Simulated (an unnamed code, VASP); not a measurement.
# GaAs (GaAs, zinc blende, strained to Si (110)) in two plane-wave programs, part 2 of 2

Aim: how closely do two programs agree when they are given the same cell, functional and k mesh? The cell is generated by rule, not measured, and may not be a known phase. Of the first pair: The structure shown is the start of the unnamed-code relaxation below; VASP solves that cell, so the two are compared at the walk's first step.

VASP 6.6.1 and the unnamed code.

So far. Step 3 (VASP: single point, PBEsol, start cell, pair 1): The run ends at a pressure of 5.56 GPa, with forces up to 0.59 eV/Å.

### 6. VASP: single point, PBEsol, cell relaxed in part, pair 2

Level of this step: PBEsol; plane waves and PAW (Ga_d, As); invented cell (VASP).

The same cell, functional and mesh now go to VASP, with its own data sets.

The input, INCAR:

```
SYSTEM = GaAs
PREC = Accurate
ENCUT = 500
EDIFF = 1E-06
NELM = 120
ISMEAR = 0
SIGMA = 0.01
LREAL = .FALSE.
ALGO = Normal
GGA = PS
NBANDS = 24
LORBIT = 11
LWAVE = .FALSE.
LCHARG = .FALSE.
ISIF = 2
LASPH = .TRUE.
GGA_COMPAT = .FALSE.
EFERMI = MIDGAP
KPAR = 4
```

The input, POSCAR:

```
GaAs
1.0
    3.8402969286      0.0000000000      0.0000000000
    0.0000000000      5.4310000000      0.0000000000
    0.0000000000      0.0000000000      4.1097329643
Ga As
2 2
Direct
    0.0000000000      0.0056918984      0.0000000000
    0.5000000000      0.5056918984      0.5000000000
    0.5000000000      0.7443081016      0.0000000000
    0.0000000000      0.2443081016      0.5000000000
```

The input, KPOINTS:

```
Automatic mesh
0
Gamma
8 6 8
0 0 0
```

The projector-augmented-wave data sets are Ga_d and As (PBE family, release 64).

Command:

```bash
mpirun -np 4 vasp_std
```

Numbers of over 12 decimals in the logs are rounded to 6 here.

Output:

```text
[banner, memory and clock lines left out]
running    4 mpi-ranks, on    1 nodes
[...]
[... a notice as in an earlier step ...]

 LDA part: xc-table for (Slater+PW92), standard interpolation
 POSCAR, INCAR and KPOINTS ok, starting setup
[...]
entering main loop
       N       E                     dE             d eps       ncg     rms          rms(c)
DAV:   1     0.230185464813E+03    0.23019E+03   -0.17296E+04  4880   0.210E+03
DAV:   2     0.624104191633E+01   -0.22394E+03   -0.21761E+03  5232   0.448E+02
DAV:   3    -0.178448969481E+02   -0.24086E+02   -0.23948E+02  6040   0.118E+02
DAV:   4    -0.184618556264E+02   -0.61696E+00   -0.61663E+00  5560   0.211E+01
[...]
DAV:  11    -0.180319149192E+02   -0.44705E-04   -0.13522E-04  6328   0.828E-02    0.111E-02
DAV:  12    -0.180319141773E+02    0.74193E-06   -0.12224E-05  5656   0.357E-02    0.882E-03
DAV:  13    -0.180319142358E+02   -0.58550E-07   -0.22196E-06  4528   0.135E-02
   1 F= -.18031914E+02 E0= -.18031914E+02  d E =-.597490-175
```

Parts of OUTCAR (step 6):

```text
  Total        4.2145269      2.9978095      0.0854734      0.0000000      0.0000000      0.0000000
  in kB       78.7773205     56.0346161      1.5976569      0.0000000      0.0000000      0.0000000
  external PRESSURE =      45.4698645 kB  Pullay stress =       0.0000000 kB

 POSITION                                       TOTAL-FORCE (eV/Angst)
 -----------------------------------------------------------------------------------
      0.00000      0.03091      0.00000        -0.000000      0.004938      0.000000
      1.92015      2.74641      2.05487        -0.000000      0.004938      0.000000
      1.92015      4.04234      0.00000         0.000000     -0.004938     -0.000000
      0.00000      1.32684      2.05487        -0.000000     -0.004938     -0.000000
 -----------------------------------------------------------------------------------
    total drift:                                0.000000     -0.000988      0.000008

  FREE ENERGIE OF THE ION-ELECTRON SYSTEM (eV)
  ---------------------------------------------------
  free  energy   TOTEN  =       -18.0319142358 eV

  energy  without entropy=      -18.0319142358  energy(sigma->0) =      -18.03191424

[... 1 part as in an earlier step ...]

[... 2 further parts left out ...]
[key lines of the parts left out:]
E-fermi :   4.7566
```

The run ends at a pressure of 4.55 GPa, with forces up to 0.0049 eV/Å.

### 7. Side by side

What differs besides the data sets and the points named for the pairs above, as far as they apply: the data sets hold 56 valence electrons in the unnamed code (on its default PAW (the set named soft_2) files) and 36 in VASP; the cutoff is 420 eV in the unnamed code and 500 eV in VASP; the unnamed code's pressure holds a Pulay correction, VASP's none. Total energies have different zeros and are not compared.

The two programs side by side:

| quantity | unnamed code | VASP | difference |
| --- | --- | --- | --- |
| pressure (GPa) | 4.35 | 4.55 | -0.19 |
| gap on the k mesh (eV) | 0.408 | 0.397 | +0.012 |

A gap on the mesh is an upper bound, since the band edges may lie between its points.

### 8. The unnamed code: relaxation, PBE

The two programs are compared at the cell with which this relaxation starts, whose forces are those of its first step. The cell compared in this pair holds 85.01 Å³, against 85.72 Å³ for the pair before.

The structure compared here is the start of the unnamed-code relaxation; VASP solves that cell, so the two are compared at the walk's first step.

The input, input.yaml:

```yaml
crystal:
  lattice:
    - [3.8402969286, 0.0, 0.0]
    - [0.0, 5.431, 0.0]
    - [0.0, 0.0, 4.0757634868]
  atoms:
    - { symbol: Ga, position: [0.0, 0.0, 0.0] }
    - { symbol: As, position: [0.5, 0.75, 0.0] }
    - { symbol: Ga, position: [0.5, 0.5, 0.5] }
    - { symbol: As, position: [0.0, 0.25, 0.5] }
hamiltonian:
  xc: pbe
kpoints:
  mp_grid: { grid: [8, 6, 8] }
scf:
  occupations: { method: fixed }
  convergence: { dr2_threshold: 1.0e-09 }
output:
  eigenvalues: true
relax:
  cell: { fix: [a, b, alpha, beta, gamma] }
  f_tol: 0.01
  max_steps: 40
checkpoint:
  write: pbe.a.run
  compress: false
  write_wavefunctions: false
```

Command:

```bash
dft run input.yaml --threads 4 --pin off --max-ram 8192MiB --backend cpu --events-out ev --progress --plain --runs-dir out
```

Output:

```text
[...]
Crystal: 4 atoms, lattice volume = 85.007 Å³
Basis set: ecut = 420 eV, 1655 PW (Γ), exchange–correlation on 54×80×60 points (8 copies of the dense FFT grid, shifted against one another)
Bands: 34, of which v1, the nominal top of the filled ones, is band 28 counted from 1 (27 counted from 0)
Symmetry: 8 space group operations
[...]
--- Relaxed structure (4 steps of the walk, 4 accepted, 1 SCFs on fresh bases) ---
[...]
cell:  # Å, volume = 87.7968 Å³
    - [3.8402969286, 0, 0.0]
    - [0, 5.431, 0.0]
    - [0.0, 0.0, 4.209536]
  atoms:
    - { symbol: Ga, position: [0, 0.00770501, 0] }
    - { symbol: As, position: [0.5, 0.742295, 0] }
    - { symbol: Ga, position: [0.5, 0.507705, 0.5] }
    - { symbol: As, position: [0, 0.242295, 0.5] }
[key lines of the parts left out:]
SCF converged after 6 iterations
Free energy (F): -17279.459014 eV
Fermi energy:    8.894635 eV
P = ⅓ Tr σ = 5.5830 GPa (55.830 kbar)
```

Elapsed: 41 s, on 4 threads of Arm Neoverse V1, shared host; peak memory 0.59 GiB.

### 9. VASP: single point, PBE, start cell

The same cell, functional and mesh now go to VASP, with its own data sets.

INCAR, as its differences from that of step 6:

```diff
@@ -2,3 +2,3 @@
 PREC = Accurate
-ENCUT = 500
+ENCUT = 400
 EDIFF = 1E-06
@@ -9,3 +9,3 @@
 ALGO = Normal
-GGA = PS
+GGA = PE
 NBANDS = 24
```

The input, POSCAR:

```
GaAs
1.0
    3.8402970000      0.0000000000      0.0000000000
    0.0000000000      5.4310000000      0.0000000000
    0.0000000000      0.0000000000      4.0757630000
Ga As
2 2
Direct
    0.9999999349      0.0000000000      0.0000000613
    0.4999999349      0.5000000000      0.5000000613
    0.4999999349      0.7500000000      0.0000000613
    0.9999999349      0.2500000000      0.5000000613
```

KPOINTS is that of step 6.

Command:

```bash
mpirun -np 4 vasp_std
```

Output:

```text
[banner, memory and clock lines left out]
running    4 mpi-ranks, on    1 nodes
[...]
LDA part: xc-table for (Slater+PW92), standard interpolation
 POSCAR, INCAR and KPOINTS ok, starting setup
[...]
entering main loop
       N       E                     dE             d eps       ncg     rms          rms(c)
DAV:   1     0.212447719557E+03    0.21245E+03   -0.15559E+04  4976   0.186E+03
DAV:   2     0.521961970847E+01   -0.20723E+03   -0.20144E+03  5296   0.401E+02
DAV:   3    -0.160374815178E+02   -0.21257E+02   -0.21167E+02  5976   0.109E+02
DAV:   4    -0.165446223745E+02   -0.50714E+00   -0.50695E+00  5600   0.192E+01
[...]
DAV:  11    -0.162000281025E+02   -0.11306E-03   -0.27221E-04  6176   0.980E-02    0.115E-02
DAV:  12    -0.162000282428E+02   -0.14023E-06   -0.11613E-05  5768   0.300E-02    0.920E-03
DAV:  13    -0.162000289613E+02   -0.71856E-06   -0.53443E-06  4704   0.108E-02
   1 F= -.16200029E+02 E0= -.16200029E+02  d E =0.000000E+00
```

OUTCAR, selected parts (step 9):

```text
  Total        7.5083445      5.2715407      1.4999372      0.0000000      0.0000000      0.0000000
  in kB      141.5145951     99.3561159     28.2702808      0.0000000      0.0000000      0.0000000
  external PRESSURE =      89.7136639 kB  Pullay stress =       0.0000000 kB

 POSITION                                       TOTAL-FORCE (eV/Angst)
 -----------------------------------------------------------------------------------
      3.84030      0.00000      0.00000        -0.000000      0.628802     -0.000000
      1.92015      2.71550      2.03788        -0.000000      0.628802     -0.000000
      1.92015      4.07325      0.00000         0.000000     -0.628802      0.000000
      3.84030      1.35775      2.03788         0.000000     -0.628802      0.000000
 -----------------------------------------------------------------------------------
    total drift:                                0.000222     -0.000232     -0.000249

  FREE ENERGIE OF THE ION-ELECTRON SYSTEM (eV)
  ---------------------------------------------------
  free  energy   TOTEN  =       -16.2000289613 eV

  energy  without entropy=      -16.2000289613  energy(sigma->0) =      -16.20002896

[... 2 parts as in an earlier step ...]

[... 1 further part left out ...]
[key lines of the parts left out:]
E-fermi :   5.0002
```

The run ends at a pressure of 8.97 GPa, with forces up to 0.63 eV/Å.

### 10. Comparison

What differs besides the data sets and the points named for the pairs above, as far as they apply: the data sets hold 56 valence electrons in the unnamed code (on its default PAW (the set named soft_2) files) and 36 in VASP. Total energies have different zeros and are not compared.

Forces (eV/Å; atoms numbered as in POSCAR):

| atom | unnamed code x, y, z | VASP x, y, z |
| --- | --- | --- |
| Ga1 | 0.000, 0.624, 0.000 | 0.000, 0.629, 0.000 |
| Ga2 | 0.000, 0.624, 0.000 | 0.000, 0.629, 0.000 |
| As3 | 0.000, -0.624, 0.000 | 0.000, -0.629, 0.000 |
| As4 | 0.000, -0.624, 0.000 | 0.000, -0.629, 0.000 |

The forces differ by 2.9 meV/Å r.m.s., which is 0.8 % of the r.m.s. force of 0.363 eV/Å (both taken over all components).

### 11. Summary of results

```json
{
  "r.m.s. force difference (single point, PBEsol, start cell, pair 1)": "0.74 % of the r.m.s. force",
  "difference in gap on the k mesh (single point, PBEsol, cell relaxed in part, pair 2)": "0.012 eV",
  "r.m.s. force difference (single point, PBE, start cell)": "0.80 % of the r.m.s. force"
}
```

The r.m.s. force difference is 0.80 % of the r.m.s. force (single point, PBE, start cell), within the 3 % picked in this series as the mark of a large difference. The data sets hold unlike numbers of valence electrons (56 in the unnamed code and 36 in VASP), so part of the differences may come from the potentials. 1 further pair of this series is not shown here. How closely two codes agree says nothing of how well the functional describes the real material.

[Lines on the potential files, build, host, timing and source positions are cut from VASP's logs without a mark.]

[Logs are printed without paths, hosts, clocks, repeated set-up lines and the standing remarks that a program may print on its own settings, such as how far it seeks lower states.]

[Hosts, paths, dates, database ids (printed as entryN), source tags and the programs' standing remarks are cut or masked in the printed files.]

[VASP runs that did not converge can be left out without a line of their own.]
